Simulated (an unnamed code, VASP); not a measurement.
# Cu (generalised stacking fault on (111) of Cu): VASP beside the unnamed code, part 2 of 2

Aim: how closely do two programs agree when they are given the same cell, functional and k mesh? The cell is taken from a series of runs on this material, whose earlier steps may have relaxed, scaled, displaced or heated it; both programs get it as it stands.

VASP 6.6.1 and the unnamed code.

So far. Step 2 (VASP: single point, PBE, pair 1): The run ends at a pressure of -0.16 GPa, with forces up to 0.077 eV/Å.

## 5. The unnamed code: single point, PBE, pair 2

Level of this step: the unnamed code beside VASP: Kohn-Sham DFT, plane waves, PBE (unnamed code).

A single point takes one fixed geometry, so differences don't come from the geometry; what else differs is listed under the comparison.

The cell is taken from a series of runs on this material, whose earlier steps may have relaxed, scaled, displaced or heated it; both programs get it as it stands.

input.yaml reads:

```yaml
crystal:
  lattice:
    - [2.57034, 0.0, 0.0]
    - [-1.28516, 2.22598, 0.0]
    - [1.28517, -0.74199, 25.18402]
  atoms:
    - { symbol: Cu, position: [0.93382, 0.06618, 0.19854] }
    - { symbol: Cu, position: [0.23938, 0.76062, 0.28187] }
    - { symbol: Cu, position: [0.54494, 0.45506, 0.36521] }
    - { symbol: Cu, position: [0.85048, 0.14952, 0.44854] }
    - { symbol: Cu, position: [0.15604, 0.84396, 0.53187] }
    - { symbol: Cu, position: [0.4616, 0.5384, 0.61521] }
    - { symbol: Cu, position: [0.76716, 0.23284, 0.69854] }
    - { symbol: Cu, position: [0.0727, 0.9273, 0.78187] }
    - { symbol: Cu, position: [0.37826, 0.62174, 0.86521] }
    - { symbol: Cu, position: [0.68382, 0.31618, 0.94854] }
    - { symbol: Cu, position: [0.98938, 0.01062, 0.03187] }
    - { symbol: Cu, position: [0.29494, 0.70506, 0.11521] }
kpoints:
  mp_grid: { grid: [17, 17, 2] }
hamiltonian:
  xc: pbe
scf:
  occupations: { method: fermi_dirac, width: 0.1 }
output:
  forces: true
```

Started as:

```console
dft run input.yaml --threads 5 --pin off --max-ram 76800MiB --backend cuda --events-out ev --progress --plain --runs-dir out
```

Numbers of over 12 decimals in the logs are rounded to 6 here.

The program printed:

```text
[...]
GPU FFT provider: cuFFT
GPU libraries: cuBLAS 13.8.2, cuFFT 12.4.0, cuSOLVER 12.3.4
Crystal: 12 atoms, lattice volume = 144.091 Å³
Basis set: ecut = 420 eV, 2887 PW (Γ), exchange–correlation on 36×36×360 points (8 copies of the dense FFT grid, shifted against one another)
Bands: 127, of which v1, the nominal top of the filled ones, is band 114 counted from 1 (113 counted from 0)
[...]
atom   5  Cu     0.00001577    -0.00000910     0.00060353
  atom   6  Cu    -0.00001329     0.00000767    -0.00120056
  atom   7  Cu    -0.00005240     0.00003025     0.00030778
  atom   8  Cu     0.00005945    -0.00003432     0.00118220
  atom   9  Cu     0.00000031    -0.00000018    -0.00129701
  atom  10  Cu    -0.00001928     0.00001113     0.00140113
  atom  11  Cu     0.00000576    -0.00000333    -0.01615908
  atom  12  Cu     0.00051018    -0.00029455    -0.02288594
  max |Σ_I F_I| component: 4.73e-7 eV/Å
[key lines of the parts left out:]
SCF converged after 9 iterations
Free energy (F): -79502.131872 eV
Fermi energy:    16.445604 eV
```

Run time: 7.4 s. Hardware: 1 × NVIDIA H100 80GB HBM3 with 5 threads of AMD EPYC 7R13 (Zen 3), shared host; peak memory 1.1 GiB.

## 6. VASP: single point, PBE, pair 2

The same cell, functional, mesh and smearing now go to VASP, with its own data sets.

INCAR reads:

```
SYSTEM = Cu
PREC = Accurate
ENCUT = 520
EDIFF = 1E-06
NELM = 120
ISMEAR = -1
SIGMA = 0.1
LREAL = .FALSE.
ALGO = Normal
GGA = PE
NBANDS = 81
LASPH = .TRUE.
LORBIT = 11
LWAVE = .FALSE.
LCHARG = .FALSE.
ISIF = 2
GGA_COMPAT = .FALSE.
KPAR = 2
```

POSCAR reads:

```
Cu
1.0
    2.5703400000      0.0000000000      0.0000000000
   -1.2851600000      2.2259800000      0.0000000000
    1.2851700000     -0.7419900000     25.1840200000
Cu
12
Direct
    0.9338100000      0.0661600000      0.1985400000
    0.2393650000      0.7606050000      0.2818750000
    0.5449200000      0.4550500000      0.3652100000
    0.8504766667      0.1494933333      0.4485400000
    0.1560316667      0.8439383333      0.5318750000
    0.4615866667      0.5383833333      0.6152100000
    0.7671433333      0.2328266667      0.6985400000
    0.0726983333      0.9272716667      0.7818750000
    0.3782533333      0.6217166667      0.8652100000
    0.6838100000      0.3161600000      0.9485400000
    0.9893650000      0.0106050000      0.0318750000
    0.2949200000      0.7050500000      0.1152100000
```

KPOINTS reads:

```
Automatic mesh
0
Gamma
17 17 2
0 0 0
```

Potentials, in the order of the species: Cu (PBE family, release 64).

Started as:

```console
mpirun -np 2 vasp_std
```

The program printed:

```text
[banner, memory and clock lines left out]
running    2 mpi-ranks, on    1 nodes
[...]
LDA part: xc-table for (Slater+PW92), standard interpolation
|                                                                             |
|           W    W    AA    RRRRR   N    N  II  N    N   GGGG   !!!           |
|           W    W   A  A   R    R  NN   N  II  NN   N  G    G  !!!           |
|           W    W  A    A  R    R  N N  N  II  N N  N  G       !!!           |
|           W WW W  AAAAAA  RRRRR   N  N N  II  N  N N  G  GGG   !            |
|           WW  WW  A    A  R   R   N   NN  II  N   NN  G    G                |
|           W    W  A    A  R    R  N    N  II  N    N   GGGG   !!!           |
|                                                                             |
|     Your reciprocal lattice and k-lattice belong to different lattice       |
|     classes:                                                                |
|                                                                             |
|        The reciprocal lattice is rhombohedral (trigonal),                   |
|        whereas your k-lattice is base-centered monoclinic.                  |
|                                                                             |
|     Results are often still useful ...                                      |
|                                                                             |

 POSCAR, INCAR and KPOINTS ok, starting setup
[...]
entering main loop
       N       E                     dE             d eps       ncg     rms          rms(c)
DAV:   1     0.132990170548E+04    0.13299E+04   -0.54179E+04 26252   0.292E+03
DAV:   2     0.173556231160E+03   -0.11563E+04   -0.11189E+04 26244   0.563E+02
DAV:   3    -0.427858080421E+02   -0.21634E+03   -0.20025E+03 26333   0.271E+02
DAV:   4    -0.553406433046E+02   -0.12555E+02   -0.12284E+02 28974   0.910E+01
[...]
DAV:  17    -0.447746625856E+02    0.21263E-04   -0.12932E-04 32213   0.211E-01    0.231E-02
DAV:  18    -0.447746567624E+02    0.58232E-05   -0.66339E-05 30603   0.106E-01    0.462E-03
DAV:  19    -0.447746559770E+02    0.78545E-06   -0.89294E-06 27764   0.331E-02
   1 F= -.44774656E+02 E0= -.44712472E+02  d E =-.124368E+00
```

OUTCAR, selected parts (step 6):

```text
  Total       -0.2310553     -0.2310554      0.3556528     -0.0000010      0.0000000      0.0000000
  in kB       -2.5691514     -2.5691520      3.9545757     -0.0000115      0.0000005      0.0000005
  external PRESSURE =      -0.3945759 kB  Pullay stress =       0.0000000 kB

 POSITION                                       TOTAL-FORCE (eV/Angst)
 -----------------------------------------------------------------------------------
      2.57034     -0.00004      5.00004         0.000000      0.000000      0.021212
      0.00001      1.48394      7.09875         0.000000      0.000000      0.016436
      1.28517      0.74195      9.19746        -0.000000     -0.000000     -0.001530
      2.57034     -0.00004     11.29604         0.000000      0.000000      0.000870
      0.00001      1.48394     13.39475        -0.000000     -0.000000     -0.000511
      1.28518      0.74195     15.49346        -0.000000     -0.000000     -0.000658
      2.57034     -0.00004     17.59205         0.000000      0.000000      0.000658
      0.00001      1.48394     19.69076         0.000000      0.000000      0.000511
      1.28518      0.74195     21.78947        -0.000000     -0.000000     -0.000870
      2.57034     -0.00004     23.88805         0.000000      0.000000      0.001530
      2.57034     -0.00004      0.80274        -0.000000     -0.000000     -0.016436
      0.00001      1.48394      2.90145        -0.000000     -0.000000     -0.021212
 -----------------------------------------------------------------------------------
    total drift:                               -0.000154      0.000096     -0.001224

  FREE ENERGIE OF THE ION-ELECTRON SYSTEM (eV)
  ---------------------------------------------------
  free  energy   TOTEN  =       -44.7746559770 eV

  energy  without entropy=      -44.6502879949  energy(sigma->0) =      -44.71247199

[... 1 part as in an earlier step ...]

[... 2 further parts left out ...]
[key lines of the parts left out:]
E-fermi :   7.4100
```

The run ends at a pressure of -0.04 GPa, with forces up to 0.021 eV/Å.

## 7. Side by side

What differs besides the data sets and the points named for the pairs above, as far as they apply: the data sets hold 228 valence electrons in the unnamed code (on its default PAW (the set named soft_2) files) and 132 in VASP. Total energies have different zeros and are not compared.

The forces differ by 0.52 meV/Å r.m.s.; no other quantity is compared for this pair.

## 8. Results

```yaml
r_m_s_force_difference_single_point_pbe_pair_1: 0.45 meV/Å
r_m_s_force_difference_single_point_pbe_pair_2: 0.52 meV/Å
```

In words: The r.m.s. force difference is 0.52 meV/Å (single point, PBE, pair 2), within the 12 meV/Å picked in this series as the mark of a large difference. The data sets hold unlike numbers of valence electrons (228 in the unnamed code and 132 in VASP), so part of the differences may come from the potentials. How closely two codes agree says nothing of how well the functional describes the real material.

[Lines on the potential files, build, host, timing and source positions are cut from VASP's logs without a mark.]

[Logs are printed without paths, hosts, clocks, repeated set-up lines and the standing remarks that a program may print on its own settings, such as how far it seeks lower states.]

[Hosts, paths, dates, database ids (printed as entryN), source tags and the programs' standing remarks are cut or masked in the printed files.]

[VASP runs that did not converge can be left out without a line of their own.]
